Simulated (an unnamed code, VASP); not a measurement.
# Cross-check of InH between VASP and the unnamed code, part 2 of 2

Wanted: the spread between two codes on one cell, functional and k mesh. The cell is generated by rule, not measured, and may not be a known phase. The cell is taken from a series of runs on this material, whose earlier steps may have relaxed, scaled, displaced or heated it; both programs get it as it stands.

VASP 6.6.1 and the unnamed code.

So far: The structure; VASP: zone-centre phonons, PBE.

The structure was built from a prototype and need not be the compound's stable phase.

### Step 3. The unnamed code: zone-centre phonons, PBE

Level of this step: the unnamed code beside VASP: Kohn-Sham DFT, plane waves, PBE (unnamed code).

The unnamed code runs on its default PAW (the set named soft_2) files.

The same cell, functional, mesh and smearing now go to the unnamed code, which takes its cutoff from its data sets.

The input, input.yaml:

```yaml
crystal:
  lattice:
    - [0.0, 2.5135637442, 2.5135637442]
    - [2.5135637442, 0.0, 2.5135637442]
    - [2.5135637442, 2.5135637442, 0.0]
  atoms:
    - { symbol: In, position: [0.0, 0.0, 0.0] }
    - { symbol: H, position: [0.5, 0.5, 0.5] }
kpoints:
  mp_grid: { grid: [16, 16, 16] }
hamiltonian:
  xc: pbe
scf:
  occupations: { method: methfessel_paxton, width: 0.2 }
output:
  eigenvalues: true
phonons:
  method: dfpt
  qmesh: [4, 4, 4]
  temperatures: { t_max: 1000, t_step: 50 }
  qpath:
    path:
      - [[0.0, 0.0, 0.0], [0.5, 0.0, 0.5], [0.625, 0.25, 0.625]]
      - [[0.375, 0.375, 0.75], [0.0, 0.0, 0.0], [0.5, 0.5, 0.5], [0.5, 0.25, 0.75], [0.5, 0.0, 0.5]]
    npoints: 10
```

Started as:

```bash
$ dft run input.yaml --threads 4 --pin off --max-ram 7168MiB --backend cpu --events-out ev --progress --plain --runs-dir out
```

Numbers of over 12 decimals in the logs are rounded to 6 here.

Output:

```text
Engine: dft, aarch64-unknown-linux-gnu
Pseudopotentials: kind: paw
Pseudopotential: In, paw, valence charge 13, recommended cutoff 420 eV (normal), In.paw
Pseudopotential: H, paw, valence charge 1, recommended cutoff 420 eV (normal), H.paw
Functional definition: PBE
  parameter kappa = 0.804
  parameter beta = 0.066725
  exchange = pbe_x(kappa = kappa, mu = beta*pi^2/3)
  correlation = pbe_c(beta = beta)
Crystal: 2 atoms, lattice volume = 31.761 Å³
Basis set: ecut = 420 eV, 609 PW (Γ), exchange–correlation on 48×48×48 points (8 copies of the dense FFT grid, shifted against one another)
Bands: 11, of which v1, the nominal top of the filled ones, is band 7 counted from 1 (6 counted from 0)
Symmetry: 48 space group operations
k-points: 145 of 4096
Non-local potential: In, projectors of the file, l = 0: 2, l = 1: 2, l = 2: 2, l = 3: 2
Non-local potential: H, projectors of the file, l = 0: 2, l = 1: 1
PAW form: soft (Blöchl's): semilocal exchange-correlation on the pseudo side does not see the compensation charge
PAW one-centre angular grid: In, 590 points (default); XC on 64 Gauss nodes
PAW one-centre angular grid: H, 110 points (default); XC on 64 Gauss nodes
Initial density: superposition of atomic densities (neutral atoms: chi_scale 0, normalization atom), corrected by the library's trained network
Initial wavefunctions: pseudopotential atomic-orbital guess
Functional: x = pbe(κ = 0.804, μ = 0.219515), c = pbe(β = 0.066725)
SCF iter   1: F=—  HF=-5612.741577 eV  |F-HF|=—  |Δ(HF+E_count)|=         —  Δρ=4.22e-3  dr2=6.12e-3  ethr=1.77e-3  ⟨swp⟩=4.8  Hψ=8473  notcnv=0
preconditioner: auto → none  [metal: Δε(μ)=0.133 eV  Ē_g=17.224 eV  σ=0.200 eV  W_gap=0.50  n_scr=8 (ndim 8)  ℏωp=24.7 eV  f_vac=0.000  D(μ)=0.58/eV (n_scr^D=0)  sad-step TF]
SCF iter   2: F=—  HF=-5612.739640 eV  |F-HF|=—  |Δ(HF+E_count)|=   1.94e-3  S|Δr|=    0.00e0  Δρ=2.07e-3  dr2=1.71e-3  ethr=4.37e-5  ⟨swp⟩=1.3  Hψ=2801  notcnv=0
SCF iter   3: F=—  HF=-5612.739222 eV  |F-HF|=—  |Δ(HF+E_count)|=   4.19e-4  S|Δr|=    0.00e0  Δρ=4.83e-4  dr2=4.20e-5  ethr=1.22e-5  ⟨swp⟩=1.9  Hψ=1738  notcnv=0
SCF iter   4: F=—  HF=-5612.739213 eV  |F-HF|=—  |Δ(HF+E_count)|=   8.41e-6  S|Δr|=    0.00e0  Δρ=1.29e-4  dr2=4.20e-6  ethr=3.00e-7  ⟨swp⟩=2.0  Hψ=2581  notcnv=0
SCF iter   5: F=—  HF=-5612.739211 eV  |F-HF|=—  |Δ(HF+E_count)|=   1.94e-6  S|Δr|=    0.00e0  Δρ=5.92e-5  dr2=6.48e-7  ethr=3.00e-8  ⟨swp⟩=2.0  Hψ=2400  notcnv=0
SCF iter   6: F=—  HF=-5612.739212 eV  |F-HF|=—  |Δ(HF+E_count)|=   1.15e-6  S|Δr|=    0.00e0  Δρ=2.36e-5  dr2=8.85e-8  ethr=4.63e-9  ⟨swp⟩=2.0  Hψ=2589  notcnv=0
SCF iter   7: F=—  HF=-5612.739212 eV  |F-HF|=—  |Δ(HF+E_count)|=   3.51e-8  S|Δr|=    0.00e0  Δρ=2.19e-6  dr2=6.76e-10  ethr=6.32e-10  ⟨swp⟩=2.0  Hψ=2313  notcnv=0
SCF iter   8: F=-5612.739212 eV  HF=-5612.739212 eV  |F-HF|=1.09e-11  |Δ(HF+E_count)|=  3.22e-10  S|Δr|=    0.00e0  Δρ=1.82e-7  dr2=7.46e-12  ethr=1.00e-12  ⟨swp⟩=5.1  Hψ=7579  notcnv=0
SCF 1 converged in 8 iterations: F = -5612.739212 eV  dr2 = 7.46e-12
  greatest PAW one-centre occupation: 0.983 electrons in one spin orbital (limit 2), on the In atom at site 0 (counted from 0), in its partial waves of l = 2
Initial density: read from a saved state, or passed on in memory by an earlier SCF of this step, an earlier step, the calling program or the single point that the run made first
iter 1 solved again at ethr=5.34e-8 eV; its pass at ethr=3.10e-3 eV (dr2=7.47e-6 eV) is discarded
SCF iter   1: F=—  HF=-5612.739211 eV  |F-HF|=—  |Δ(HF+E_count)|=         —  Δρ=6.51e-7  dr2=8.21e-11  ethr=5.34e-8  ⟨swp⟩=3.4  Hψ=13449  notcnv=0
eigensolver tolerance schedule: the retry pair's looser diagonalisation over-reported the residual by 90998.37 of it (diagonalisation noise at an unbounded share of the residual, at the tolerance the schedule requests for it); recorded, not acted on — ethr = c·dr2/N_el stays at c = 1.0e-1
preconditioner: auto → none  [metal: Δε(μ)=0.129 eV  Ē_g=17.220 eV  σ=0.200 eV  W_gap=0.45  n_scr=8 (ndim 8)  ℏωp=24.7 eV  f_vac=0.000  D(μ)=0.55/eV (n_scr^D=0)]
SCF iter   2: F=—  HF=-5612.739212 eV  |F-HF|=—  |Δ(HF+E_count)|=   1.63e-6  S|Δr|=    0.00e0  Δρ=4.58e-7  dr2=4.66e-11  ethr=1.00e-12  ⟨swp⟩=2.9  Hψ=3274  notcnv=0
SCF iter   3: F=-5612.739212 eV  HF=-5612.739212 eV  |F-HF|=4.55e-12  |Δ(HF+E_count)|=  2.27e-11  S|Δr|=    0.00e0  Δρ=1.94e-7  dr2=7.49e-12  ethr=1.00e-12  ⟨swp⟩=2.6  Hψ=5979  notcnv=0
SCF 2 converged in 3 iterations: F = -5612.739212 eV  dr2 = 7.49e-12
phonons: the bands overlap, so this run is a metal and interpolates without the dipole-dipole term. If the crystal is really an insulator or semiconductor, its LO-TO splitting is missing
NSCF: frozen V_eff on 145 k-points
NSCF: frozen V_eff on 349 k-points
DFPT response loops at q = (0, 0, 0) (fractional): preconditioner auto → Kerker (q_TF=auto, 2.380 Å⁻¹) (partly filled bands, converged f_vac=0.000); β = 1.00, the filter's whole step (`scf.mixing.beta` (0.50) is not read by the response loops under this deck's `scf.mixing.preconditioner`; to damp them name `kerker` or `kerker_dos`, under which they read `scf.mixing.beta`, and type it under 1.00, their step now; both keys bind the ground state too); Broyden in place of MSR1
NSCF: frozen V_eff on 4352 k-points
DFPT response loops at q = (0, 0, 0.25) (fractional): mixed as the last ones told, above
NSCF: frozen V_eff on 2196 k-points
DFPT response loops at q = (0, 0, -0.5) (fractional): mixed as the last ones told, above
NSCF: frozen V_eff on 2320 k-points
DFPT response loops at q = (0, 0.25, 0.25) (fractional): mixed as the last ones told, above
NSCF: frozen V_eff on 8192 k-points
DFPT response loops at q = (0, 0.25, -0.5) (fractional): mixed as the last ones told, above
NSCF: frozen V_eff on 4352 k-points
DFPT response loops at q = (0, 0.25, -0.25) (fractional): mixed as the last ones told, above
NSCF: frozen V_eff on 1242 k-points
DFPT response loops at q = (0, -0.5, -0.5) (fractional): mixed as the last ones told, above
NSCF: frozen V_eff on 2320 k-points
DFPT response loops at q = (0.25, -0.5, -0.25) (fractional): mixed as the last ones told, above
SCF converged after 8 iterations
Stability not checked: this state was not tested for a lower state beside it, because cold or Methfessel-Paxton smearing, or corrected tetrahedra, fill the levels in a way that the test cannot read (fill_not_monotonic; see scf.lower_state_search)
Free energy (F): -5612.739212 eV
Harris-Foulkes:  -5612.739212 eV  (|F-HF|=1.09e-11)
Internal energy: -5612.739613 eV  (E = F + TS)
E sigma→0 (E₀):  -5612.739313 eV
Entropy (-TS):   0.000400 eV (0.200 meV/atom)
Fermi energy:    8.425750 eV
--- Per-component energies (eV) ---
  E_band       = -42.429776
  E_kinetic    = 252.661976
  E_local      = -1145.950645  (includes V_loc(G=0)·N_el)
  E_nonlocal   = 367.495247
  E_hartree    = 446.169045
  E_xc         = -224.433510
  E_vxc        = -110.792293  (∫ρ·V_xc dr)
  E_paw        = -4151.812154  (= ΣΔE_a)
  E_vpaw       = -298.181295  (= ΣTr[D̂ρ^β])
  E_aug_tail   = -0.000963  (compensation charges beyond the density's cutoff)
  E_ewald      = -1156.868610
  E_smearing   = 0.000400  (= −TS)
  E_closure    = 0.000000  (closes the sum)
  Σ components = -5612.739212   (vs F -5612.739212, Δ=0.00e0)
--- Band table (eV; the first three rows and the last of 145) ---
  k-point 0: bands = [... 3 lower, -5.9665, -5.9665, -1.3095, 11.9199, 16.5562, 16.5562, 16.5562, 19.3733]
  k-point 1: bands = [... 3 lower, -5.9672, -5.9672, -1.2374, 11.6814, 16.1758, 16.4676, 16.4676, 19.0113]
  k-point 2: bands = [... 3 lower, -5.9673, -5.9673, -1.0206, 10.9872, 15.3284, 16.2498, 16.2498, 19.0343]
  k-point 144: bands = [... 3 lower, -5.9386, -5.8521, 4.9695, 6.0450, 8.0498, 8.0498, 15.9025, 20.8218]
--- Phonons (Γ-DFPT): 2 representative perturbations + reference (Σ response iterations 6) ---
  ASR residual: 4.168e-5 → 0.000e0 eV/Å²; symmetrization residual: 4.487e-7 eV/Å²
  ASR residual per site (eV/Å²): 4.17e-5 1.01e-5
  Γ frequencies (cm⁻¹): -298.63 -298.63 -298.63 0.00 0.00 0.00
--- Phonons (arbitrary-q DFPT): 8 irreducible q on the 4×4×4 mesh ---
  q = [0.0000, 0.0000, 0.0000] (star 1, of the zone-centre solve; hermiticity 2.74e-6, symmetrization 5.73e-11): -298.63 -298.63 -298.63 -0.00 -0.00 0.00
  q = [0.0000, 0.0000, 0.2500] (star 8, 2 solved perturbations on 2176 of 4096 k-point pairs; hermiticity 8.82e-7, symmetrization 6.50e-8): -459.86 -290.22 -290.22 19.04 19.04 67.53
  q = [0.0000, 0.0000, -0.5000] (star 4, 2 solved perturbations on 1098 of 4096 k-point pairs; hermiticity 6.26e-9, symmetrization 4.05e-9): -903.94 -232.64 -232.64 -20.28 -20.28 105.74
  q = [0.0000, 0.2500, 0.2500] (star 6, 4 solved perturbations in 3616 linear systems a pass and spin channel, the states on 1160 of 4096 k-point pairs; hermiticity 4.19e-7, symmetrization 2.87e-8): -502.49 -502.49 -324.78 36.38 36.38 75.15
  q = [0.0000, 0.2500, -0.5000] (star 24, 4 solved perturbations in 12544 linear systems a pass and spin channel, the states on 4096 of 4096 k-point pairs; hermiticity 3.06e-7, symmetrization 4.94e-8): -704.43 -430.63 -316.38 38.67 57.51 90.12
  q = [0.0000, 0.2500, -0.2500] (star 12, 4 solved perturbations in 6672 linear systems a pass and spin channel, the states on 2176 of 4096 k-point pairs; hermiticity 2.24e-7, symmetrization 4.79e-8): -550.07 -538.44 -253.20 29.80 59.81 87.60
  q = [0.0000, -0.5000, -0.5000] (star 3, 4 solved perturbations in 1940 linear systems a pass and spin channel, the states on 621 of 4096 k-point pairs; hermiticity 1.56e-7, symmetrization 1.60e-8): -928.84 -536.73 -536.73 58.72 58.72 90.12
  q = [0.2500, -0.5000, -0.2500] (star 6, 4 solved perturbations in 3498 linear systems a pass and spin channel, the states on 1160 of 4096 k-point pairs; hermiticity 1.12e-7, symmetrization 1.52e-8): -700.30 -700.30 -507.86 55.38 79.08 79.08
  sum rule: each row above includes the acoustic sum rule's correction from the zone centre's row sums; it moved no ω² by more than (1.65 cm⁻¹)²
  mesh force constants: q→R imaginary residual 1.05e-18; ASR residual 4.168e-5 → 0.000e0 eV/Å²; symmetrization residual 8.882e-16 eV/Å²
  interpolated dispersion: 62 rows × 6 modes
  density of states and harmonic sums: on the 24×24×24 q-mesh, interpolated from the force constants of a 4×4×4 supercell (no non-analytic term)
  largest difference from the sums on the solved wave vectors: F 4.05e-2 eV, S 5.14e-5 and C_V 1.09e-5 eV/K
  zero-point energy: 0.010478 eV/cell   skipped modes (ω ≤ 0): 1275, of them read as no rigid motion or as one in doubt: 1272 (3.046e0 modes/cell left out, lowest -928.84 cm⁻¹)   left out of the sums: 5.08e-1 of the cell's modes: C_V's classical limit lies that fraction below 3 k_B per atom; for a crystal, a wire or a layer, F and S can be off by more, and a phonons.interpolated_qmesh denser along its periods is the remedy for the sampling
```

It took 3.2 min on 4 threads of Arm Neoverse V2, shared host; peak memory 3.4 GiB.

### Step 4. Differences

Known differences besides the potentials themselves: VASP's run holds the zone centre alone; the cutoff is 420 eV in the unnamed code and 500 eV in VASP. Total energies have different zeros and are not compared.

Both answers:

```csv
quantity,unnamed code,VASP,difference
"optical mode 1 to 3 (imaginary, printed as negative) (cm⁻¹)",-298.6,-295.3,-3.4
```

Modes are paired by rising frequency, not by their patterns, so a pair may set unlike modes beside each other; they are those without the splitting of longitudinal modes.

### Step 5. Outcome

| Property | Result |
| --- | --- |
| r.m.s. difference of the optical zone-centre modes, each program's sorted by frequency (zone-centre phonons, PBE) | 3.4 cm⁻¹ |

In words: The r.m.s. difference of the optical zone-centre modes, each program's sorted by frequency is 3.4 cm⁻¹ (zone-centre phonons, PBE). How closely two codes agree says nothing of how well the functional describes the real material.

[Lines on the potential files, build, host, timing and source positions are cut from VASP's logs without a mark.]

[Logs are printed without paths, hosts, clocks, repeated set-up lines and the standing remarks that a program may print on its own settings, such as how far it seeks lower states.]

[Hosts, paths, dates, database ids (printed as entryN), source tags and the programs' standing remarks are cut or masked in the printed files.]

[VASP runs that did not converge can be left out without a line of their own.]
